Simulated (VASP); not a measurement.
# Al₂InN₃: restarted molecular dynamics, 2 variants

Al₂InN₃, Cmc2_1 (no. 36), 12 atoms in the cell. PBE, molecular dynamics; PAW potentials In, Al, N (PBE set).

| Restart from | Temperature at the end (K) | The same without a restart (K) | Potential energy at the end (eV/atom) | The same without a restart (eV/atom) | Electronic steps in the first step after the restart | Time (s) |
|---|---|---|---|---|---|---|
| CONTCAR with velocities, WAVECAR read | 778.0 | 778.0 | -6.61529 | -6.61529 | 5 | 138 |
| CONTCAR with velocities, no WAVECAR | 778.0 | 778.0 | -6.61529 | -6.61529 | 15 | 134 |

Limits: 60 fs of 12 atoms are too short for converged averages; the cell is only 4.9 Å across, so each atom moves in step with near copies of itself.

## Input of the first row

INCAR.step1:
```
GGA = PE ; PREC = Normal
ENCUT = 400 ; EDIFF = 1E-6
NELMIN = 4 ; NELM = 60
ALGO = Normal ; LREAL = Auto
LASPH = True ; ISMEAR = 0
SIGMA = 0.05 ; ISYM = 0
LWAVE = True ; LCHARG = False
IBRION = 0 ; NSW = 30
POTIM = 1.0 ; TEBEG = 1000
ISIF = 2 ; RANDOM_SEED = 585304 0 0
MDALGO = 2 ; SMASS = 0
KPAR = 2
```

INCAR.step2, as INCAR.step1 but for:
```
- LWAVE = True
+ LWAVE = False
```

KPOINTS:
```
k-points
0
Monkhorst-Pack
  2 2 2
```

POSCAR.step1:
```
Al2InN3
1.0
    4.8800190524     -2.8055151375      0.0000000000
    4.8800190524      2.8055151375      0.0000000000
    0.0000000000      0.0000000000      5.1994618000
In Al N
2 4 6
Direct
    0.6780844700      0.3219155300      0.9863837600
    0.3219155300      0.6780844700      0.4863837600
    0.3349002500      0.0085428600      0.9916267200
    0.9914571400      0.6650997500      0.9916267200
    0.6650997500      0.9914571400      0.4916267200
    0.0085428600      0.3349002500      0.4916267200
    0.7019086600      0.2980913400      0.4067628300
    0.2980913400      0.7019086600      0.9067628300
    0.3335805700      0.0369825600      0.3557999700
    0.9630174400      0.6664194300      0.3557999700
    0.6664194300      0.9630174400      0.8557999700
    0.0369825600      0.3335805700      0.8557999700
```

Commands (each step's output is kept before the next begins):
```
cat potpaw_PBE.64/In/POTCAR potpaw_PBE.64/Al/POTCAR potpaw_PBE.64/N/POTCAR > POTCAR
cp INCAR.step1 INCAR
cp POSCAR.step1 POSCAR
mpirun -np 2 vasp_std > vasp.out
cp CONTCAR POSCAR
cp INCAR.step2 INCAR
mpirun -np 2 vasp_std > vasp.out
```

Changes of the last row against the first:
```
(step 1)
- LWAVE = True
+ LWAVE = False
```

VASP 6.6.1 took 138 s on 2 cores (Intel Xeon 6975P-C (Granite Rapids)), a shared host.
